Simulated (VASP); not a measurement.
```
CELL_PARAMETERS angstrom
      0.00000     3.24450     3.24450
      3.24450     0.00000     3.24450
      3.24450     3.24450     0.00000
ATOMIC_POSITIONS crystal
  Sn 0.00000 0.00000 0.00000
  Sn 0.25000 0.25000 0.25000
```

Computed with PBE GGA, VASP's PBE PAW potentials (set 64) (plane waves; VASP). Settings: 480 eV cut-off, 6×6×6 Γ-centred mesh, Gaussian smearing of 0.050 eV, potentials Sn.

Energy and stress use the plane-wave basis of the starting cell.

Task: The ions, cell shape and volume are relaxed. Which structure does the run end with?

Result: 
```
CELL_PARAMETERS angstrom
      0.00000     3.32770     3.32770
      3.32770     0.00000     3.32770
      3.32770     3.32770     0.00000
ATOMIC_POSITIONS crystal
  Sn 0.00000 0.00000 0.00000
  Sn 0.25000 0.25000 0.25000
```
Space group Fd-3m (227), at a tolerance of 0.03 Å.

Task: How do energy and volume change from the first to the last step?

Result: The energy (σ→0) changes by -26.4 meV/atom and the volume by +7.9 %, in 3 ionic steps.

The compound is Sn in the diamond structure, grey tin, stable below 13 °C. This run relaxes it. Symmetry was kept, so distortions that lower it aren't found.
